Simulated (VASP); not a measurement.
Calculation: PBE GGA with D3 dispersion (Becke-Johnson damping), VASP's PBE PAW potentials (set 64) (plane waves; VASP 6.6.1).

A VASP calculation is set up with these files.

### KPOINTS
```
Automatic mesh
0
Gamma
8 8 8
0 0 0
```

**POSCAR**
```
HfO2
1
    0.0000000000     2.4984605673     2.4984605673
    2.4984605673     0.0000000000     2.4984605673
    2.4984605673     2.4984605673     0.0000000000
Hf O
1 2
Direct
  0.0000000000   0.0000000000   0.0000000000
  0.2500000000   0.2500000000   0.2500000000
  0.7500000000   0.7500000000   0.7500000000
```

**INCAR**
```
# general
SYSTEM   =  HfO2
PREC     =  Accurate
ENCUT    =  520
LREAL    =  .False.
LASPH    =  .True.

# electronic loop
EDIFF    =  1E-7
NELM     =  100
ALGO     =  Normal
LMAXMIX  =  6

# smearing
ISMEAR   =  0
SIGMA    =  0.05

# functional
GGA      =  PE
IVDW     =  12

# ions
ISIF     =  2

# output
LWAVE    =  .False.
LCHARG   =  .False.
```

POTCAR, in this order: Hf_pv O (PBE.64 set). Program: vasp_std.

Output of the run:

File OSZICAR:
```
       N       E                     dE             d eps       ncg     rms          rms(c)
DAV:   1     0.976717820683E+02    0.97672E+02   -0.12764E+04   870   0.145E+03
DAV:   2    -0.325838022596E+02   -0.13026E+03   -0.12660E+03  1123   0.319E+02
DAV:   3    -0.358804949988E+02   -0.32967E+01   -0.32945E+01  1108   0.512E+01
DAV:   4    -0.358974772145E+02   -0.16982E-01   -0.16981E-01  1108   0.395E+00
DAV:   5    -0.358976189383E+02   -0.14172E-03   -0.14172E-03  1094   0.319E-01    0.530E+01
DAV:   6    -0.302982370629E+02    0.55994E+01   -0.28868E+01   961   0.392E+01    0.460E+01
DAV:   7    -0.302199257151E+02    0.78311E-01   -0.71814E-01  1073   0.801E+00    0.299E+01
DAV:   8    -0.302010491438E+02    0.18877E-01   -0.17186E-01  1094   0.450E+00    0.569E+00
DAV:   9    -0.301923018906E+02    0.87473E-02   -0.35860E-02  1122   0.170E+00    0.166E+00
DAV:  10    -0.301923445402E+02   -0.42650E-04   -0.42111E-03  1025   0.520E-01    0.288E-01
DAV:  11    -0.301923190946E+02    0.25446E-04   -0.28754E-04  1101   0.146E-01    0.211E-01
DAV:  12    -0.301923273347E+02   -0.82400E-05   -0.44763E-05  1102   0.512E-02    0.421E-02
DAV:  13    -0.301923282624E+02   -0.92776E-06   -0.22480E-06  1129   0.122E-02    0.138E-02
DAV:  14    -0.301923284090E+02   -0.14657E-06   -0.30285E-07   954   0.460E-03    0.319E-03
DAV:  15    -0.301923284357E+02   -0.26658E-07   -0.17238E-08   589   0.125E-03
   1 F= -.30944682E+02 E0= -.30944682E+02  d E =-.898262E-16
```

**OUTCAR**
```
------------------------ aborting loop because EDIFF is reached ----------------------------------------
 Edisp (eV)   -0.75235
  FORCE on cell =-STRESS in cart. coord.  units (eV):
  Direction    XX          YY          ZZ          XY          YZ          ZX
  --------------------------------------------------------------------------------------
  Total       1.63982     1.63982     1.63982     0.00000    -0.00000    -0.00000
  in kB      84.22860    84.22860    84.22860     0.00000    -0.00000    -0.00000
  external pressure =       84.23 kB  Pullay stress =        0.00 kB
  volume of cell :       31.19
      direct lattice vectors                 reciprocal lattice vectors
     0.000000000  2.498460567  2.498460567    -0.200123230  0.200123230  0.200123230
     2.498460567  0.000000000  2.498460567     0.200123230 -0.200123230  0.200123230
     2.498460567  2.498460567  0.000000000     0.200123230  0.200123230 -0.200123230
 POSITION                                       TOTAL-FORCE (eV/Angst)
 -----------------------------------------------------------------------------------
      0.00000      0.00000      0.00000         0.000000      0.000000      0.000000
      1.24923      1.24923      1.24923         0.000000      0.000000      0.000000
      3.74769      3.74769      3.74769        -0.000000     -0.000000     -0.000000
 -----------------------------------------------------------------------------------
    total drift:                                0.000000      0.000000      0.000000
  FREE ENERGIE OF THE ION-ELECTRON SYSTEM (eV)
  ---------------------------------------------------
  free  energy   TOTEN  =       -30.9446822810 eV

  energy  without entropy=      -30.9446822810  energy(sigma->0) =      -30.94468228
```
(Selected blocks of OUTCAR.)

The compound is HfO2 in the fluorite structure, the high-temperature cubic form, which is unstable at 0 K; the monoclinic form is the stable one. This cell is one point of a volume scan, at 0.97 of the reference volume.
